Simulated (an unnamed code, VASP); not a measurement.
# SiTe2: VASP beside the unnamed code, part 2 of 2

Wanted: the spread between two codes on one cell, functional and k mesh. The cell is generated by rule, not measured, and may not be a known phase. The cell is taken from a series of runs on this material, whose earlier steps may have relaxed, scaled, displaced or heated it; both programs get it as it stands.

VASP 6.6.1 and the unnamed code.

So far. Step 2 (unnamed code: single point, r2SCAN, pair 1): The run ends at a pressure of 0.05 GPa, with forces up to 0.072 eV/Å. Step 3 (VASP: single point, r2SCAN, pair 1): The run ends at a pressure of 0.08 GPa, with forces up to 0.070 eV/Å.

## (5) VASP: single point, r2SCAN, pair 2

Level of this step: r2SCAN; plane waves and PAW (Si, Te); invented cell (VASP).

A single point takes one fixed geometry, so differences don't come from the geometry; what else differs is listed under the comparison.

File INCAR:

```
SYSTEM = SiTe2
PREC = Accurate
ENCUT = 550
EDIFF = 1E-06
NELM = 120
ISMEAR = 1
SIGMA = 0.2
LREAL = .FALSE.
ALGO = Normal
METAGGA = R2SCAN
LASPH = .TRUE.
NBANDS = 22
LORBIT = 11
LWAVE = .FALSE.
LCHARG = .FALSE.
ISIF = 2
GGA_COMPAT = .FALSE.
LMIXTAU = .TRUE.
KPAR = 2
```

File POSCAR:

```
SiTe2
1.0
    6.4836180842      0.0000000000      0.0000000000
    0.0000000000      6.4836180842      0.0000000000
    0.0000000000      0.0000000000      4.0218749053
Si Te
2 4
Direct
    0.9794933055      0.9932377494      0.0000000000
    0.4794933055      0.5067622506      0.5000000000
    0.3042638510      0.2954057782      0.0000000000
    0.7002497110      0.6913916381      0.0000000000
    0.8042638510      0.2045942218      0.5000000000
    0.2002497110      0.8086083619      0.5000000000
```

File KPOINTS:

```
Automatic mesh
0
Gamma
6 6 12
0 0 0
```

The projector-augmented-wave data sets are Si and Te (PBE family, release 64).

Started as:

```
$ mpirun -np 2 vasp_std
```

Numbers of over 12 decimals in the logs are rounded to 6 here.

The log of the run:

```text
[banner, memory and clock lines left out]
running    2 mpi-ranks, on    1 nodes
[...]
[... a notice as in an earlier step ...]

 LDA part: xc-table for (None), standard interpolation
 POSCAR, INCAR and KPOINTS ok, starting setup
[...]
entering main loop
       N       E                     dE             d eps       ncg     rms          rms(c)
DAV:   1     0.423684964048E+02    0.42368E+02   -0.12591E+04  4928   0.126E+03
DAV:   2    -0.111795798224E+03   -0.15416E+03   -0.14749E+03  6402   0.180E+02
DAV:   3    -0.122400222028E+03   -0.10604E+02   -0.10219E+02  6152   0.491E+01
DAV:   4    -0.122636075947E+03   -0.23585E+00   -0.23506E+00  6090   0.853E+00
[...]
DAV:  18    -0.117587420480E+03   -0.32193E-05   -0.19735E-06  3340   0.125E-02    0.607E-03
DAV:  19    -0.117587422331E+03   -0.18518E-05   -0.97905E-07  2848   0.842E-03    0.454E-03
DAV:  20    -0.117587422357E+03   -0.25261E-07   -0.16347E-07  2782   0.291E-03
   1 F= -.11758742E+03 E0= -.11758710E+03  d E =-.978439E-03
```

OUTCAR, selected parts (step 5):

```text
  Total        0.2481918      0.3981818     -0.0416017      0.0000000      0.0000000      0.0000000
  in kB        2.3519856      3.7733633     -0.3942381      0.0000000      0.0000000      0.0000000
  external PRESSURE =       1.9103703 kB  Pullay stress =       0.0000000 kB

 POSITION                                       TOTAL-FORCE (eV/Angst)
 -----------------------------------------------------------------------------------
      6.35066      6.43977      0.00000        -0.037416      0.004710      0.000000
      3.10885      3.28565      2.01094        -0.037416     -0.004710      0.000000
      1.97273      1.91530      0.00000         0.072186     -0.042822      0.000000
      4.54015      4.48272      0.00000        -0.034770     -0.151892      0.000000
      5.21454      1.32651      2.01094         0.072186      0.042822      0.000000
      1.29834      5.24271      2.01094        -0.034770      0.151892      0.000000
 -----------------------------------------------------------------------------------
    total drift:                                0.000099      0.000000     -0.000000

  FREE ENERGIE OF THE ION-ELECTRON SYSTEM (eV)
  ---------------------------------------------------
  free  energy   TOTEN  =      -117.5874223566 eV

  energy  without entropy=     -117.5864439175  energy(sigma->0) =     -117.58709621

[... 2 parts as in an earlier step ...]

[... 1 further part left out ...]
[key lines of the parts left out:]
E-fermi :   6.0042
```

The run ends at a pressure of 0.19 GPa, with forces up to 0.16 eV/Å.

## (6) the unnamed code: single point, r2SCAN, pair 2

The same cell, functional, mesh and smearing now go to the unnamed code, which takes its cutoff from its data sets.

The cell is taken from a series of runs on this material, whose earlier steps may have relaxed, scaled, displaced or heated it; both programs get it as it stands.

File input.yaml:

```yaml
crystal:
  lattice:
    - [6.4836180842, 0.0, 0.0]
    - [0.0, 6.4836180842, 0.0]
    - [0.0, 0.0, 4.0218749053]
  atoms:
    - { symbol: Si, position: [-0.0205066945, -0.0067622506, 0.0] }
    - { symbol: Si, position: [0.4794933055, 0.5067622506, 0.5] }
    - { symbol: Te, position: [0.304263851, 0.2954057782, 0.0] }
    - { symbol: Te, position: [0.700249711, 0.6913916381, 0.0] }
    - { symbol: Te, position: [0.804263851, 0.2045942218, 0.5] }
    - { symbol: Te, position: [0.200249711, 0.8086083619, 0.5] }
kpoints:
  mp_grid: { grid: [6, 6, 12] }
hamiltonian:
  xc: r2scan
scf:
  occupations: { method: methfessel_paxton, width: 0.2 }
output:
  forces: true
  stress: true
  eigenvalues: true
```

Started as:

```
$ dft run input.yaml --threads 8 --pin off --max-ram 14336MiB --backend cpu --events-out ev --progress --plain --runs-dir out
```

The log of the run:

```text
[...]
Crystal: 6 atoms, lattice volume = 169.069 Å³
Basis set: ecut = 500 eV, 4307 PW (Γ), exchange–correlation on 192×192×120 points (64 copies of the dense FFT grid, shifted against one another)
Bands: 44, of which v1, the nominal top of the filled ones, is band 36 counted from 1 (35 counted from 0)
Symmetry: 4 space group operations
[...]
k-point 0: bands = [... 32 lower, 7.3601, 7.3780, 8.3700, 8.4540, 8.8581, 9.2676, 10.4644, 10.4912, ... 4 higher]
  k-point 1: bands = [... 32 lower, 6.8415, 7.7534, 8.4530, 8.5220, 9.1659, 9.2493, 10.7596, 10.8129, ... 4 higher]
  k-point 2: bands = [... 32 lower, 5.9361, 8.2857, 8.2937, 8.4862, 8.8523, 10.1863, 11.0588, 11.4132, ... 4 higher]
  k-point 111: bands = [... 32 lower, 7.1854, 7.1854, 7.6118, 7.6118, 8.2274, 8.2274, 11.7708, 11.7708, ... 4 higher]
[key lines of the parts left out:]
SCF converged after 8 iterations
Free energy (F): -29255.819461 eV
Fermi energy:    8.353957 eV
P = ⅓ Tr σ = 0.1602 GPa (1.602 kbar)
```

The job ended after 30 s (8 threads of Arm Neoverse N1, shared host; peak memory 1.3 GiB).

The run ends at a pressure of 0.16 GPa, with forces up to 0.16 eV/Å.

## (7) Differences

What differs besides the data sets and the points named for the pairs above, as far as they apply: the data sets hold 72 valence electrons in the unnamed code (on its default PAW (the set named soft_2) files) and 32 in VASP. Total energies have different zeros and are not compared.

The two programs side by side:

| quantity | unnamed code | VASP | difference |
| --- | --- | --- | --- |
| pressure (GPa) | 0.16 | 0.19 | -0.03 |

Forces (eV/Å; atoms numbered as in POSCAR):

| atom | unnamed code x, y, z | VASP x, y, z |
| --- | --- | --- |
| Si1 | -0.045, 0.004, 0.000 | -0.037, 0.005, 0.000 |
| Si2 | -0.045, -0.004, 0.000 | -0.037, -0.005, 0.000 |
| Te3 | 0.079, -0.036, 0.000 | 0.072, -0.043, 0.000 |
| Te4 | -0.034, -0.152, 0.000 | -0.035, -0.152, 0.000 |
| Te5 | 0.079, 0.036, 0.000 | 0.072, 0.043, 0.000 |
| Te6 | -0.034, 0.152, 0.000 | -0.035, 0.152, 0.000 |

The forces differ by 4.2 meV/Å r.m.s., which is 7.0 % of the r.m.s. force of 0.060 eV/Å (both taken over all components).

## (8) Outcome

```json
{
 "r.m.s. force difference (single point, r2SCAN, pair 1)": "3.2 meV/Å",
 "r.m.s. force difference (single point, r2SCAN, pair 2)": "4.2 meV/Å"
}
```

In words: The r.m.s. force difference is 4.2 meV/Å (single point, r2SCAN, pair 2), within the 12 meV/Å picked in this series as the mark of a large difference. The data sets hold unlike numbers of valence electrons (72 in the unnamed code and 32 in VASP), so part of the differences may come from the potentials. Such differences can come from data sets, numerical settings and the points named under the comparisons, not from the functional's error against experiment.

[Lines on the potential files, build, host, timing and source positions are cut from VASP's logs without a mark.]

[Logs are printed without paths, hosts, clocks, repeated set-up lines and the standing remarks that a program may print on its own settings, such as how far it seeks lower states.]

[Hosts, paths, dates, database ids (printed as entryN), source tags and the programs' standing remarks are cut or masked in the printed files.]

[VASP runs that did not converge can be left out without a line of their own.]
